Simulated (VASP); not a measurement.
All values below come from PBE GGA, VASP's PBE PAW potentials (set 64) (plane waves; VASP).

A VASP calculation is set up with these files.

INCAR:
```
# general
SYSTEM  = Li2Se
PREC    = Accurate
ENCUT   = 520
LREAL   = .FALSE.
LASPH   = .TRUE.

# electronic loop
EDIFF   = 1E-3
NELM    = 100
ALGO    = Normal
LMAXMIX = 4

# smearing
ISMEAR  = 0
SIGMA   = 0.05

# functional
GGA     = PE

# ions
ISIF    = 2

# output
LWAVE   = .FALSE.
LCHARG  = .FALSE.
```

### KPOINTS
```
kpoints
0
G
  7 7 7
```

**POSCAR**
```
Li2Se
1
    0.0000000000     3.0000000000     3.0000000000
    3.0000000000     0.0000000000     3.0000000000
    3.0000000000     3.0000000000     0.0000000000
Li Se
2 1
Direct
  0.2500000000   0.2500000000   0.2500000000
  0.7500000000   0.7500000000   0.7500000000
  0.0000000000   0.0000000000   0.0000000000
```

POTCAR, in this order: Li_sv Se (PBE.64 set). Program: vasp_std.

Output of the run:

File OSZICAR:
```
       N       E                     dE             d eps       ncg     rms          rms(c)
DAV:   1     0.356736315557E+02    0.35674E+02   -0.55462E+03   400   0.117E+03
DAV:   2    -0.534465062539E+01   -0.41018E+02   -0.39718E+02   512   0.184E+02
DAV:   3    -0.110881914450E+02   -0.57435E+01   -0.57274E+01   684   0.538E+01
DAV:   4    -0.113112802467E+02   -0.22309E+00   -0.22292E+00   588   0.120E+01
DAV:   5    -0.113147533540E+02   -0.34731E-02   -0.34727E-02   584   0.146E+00    0.274E+00
DAV:   6    -0.111379484397E+02    0.17680E+00   -0.32326E-01   428   0.253E+00    0.171E+00
DAV:   7    -0.111245840158E+02    0.13364E-01   -0.15625E-01   546   0.193E+00    0.730E-01
DAV:   8    -0.111323696553E+02   -0.77856E-02   -0.20390E-02   504   0.100E+00    0.200E-01
DAV:   9    -0.111324649599E+02   -0.95305E-04   -0.10960E-03   298   0.207E-01
   1 F= -.11132465E+02 E0= -.11132465E+02  d E =-.268897E-20
```

File OUTCAR:
```
------------------------ aborting loop because EDIFF is reached ----------------------------------------
  FORCE on cell =-STRESS in cart. coord.  units (eV):
  Direction    XX          YY          ZZ          XY          YZ          ZX
  --------------------------------------------------------------------------------------
  Total        0.0677394      0.0677394      0.0677394     -0.0000000      0.0000000      0.0000000
  in kB        2.0098259      2.0098259      2.0098259     -0.0000000      0.0000000      0.0000000
  external PRESSURE =       2.0098259 kB  Pullay stress =       0.0000000 kB
  volume of cell :       54.00
      direct lattice vectors                 reciprocal lattice vectors
     0.000000000  3.000000000  3.000000000    -0.166666667  0.166666667  0.166666667
     3.000000000  0.000000000  3.000000000     0.166666667 -0.166666667  0.166666667
     3.000000000  3.000000000  0.000000000     0.166666667  0.166666667 -0.166666667
 POSITION                                       TOTAL-FORCE (eV/Angst)
 -----------------------------------------------------------------------------------
      1.50000      1.50000      1.50000         0.000000      0.000000      0.000000
      4.50000      4.50000      4.50000        -0.000000     -0.000000     -0.000000
      0.00000      0.00000      0.00000         0.000000     -0.000000      0.000000
 -----------------------------------------------------------------------------------
    total drift:                                0.000000     -0.000000      0.000000
  FREE ENERGIE OF THE ION-ELECTRON SYSTEM (eV)
  ---------------------------------------------------
  free  energy   TOTEN  =       -11.1324649599 eV

  energy  without entropy=      -11.1324649599  energy(sigma->0) =      -11.13246496
```
(Selected blocks of OUTCAR.)

The compound is Li2Se in the antifluorite structure. The cell was not relaxed at this level. The run is one of a series of settings (EDIFF = 1E-3 against the base run), some of them coarse on purpose.
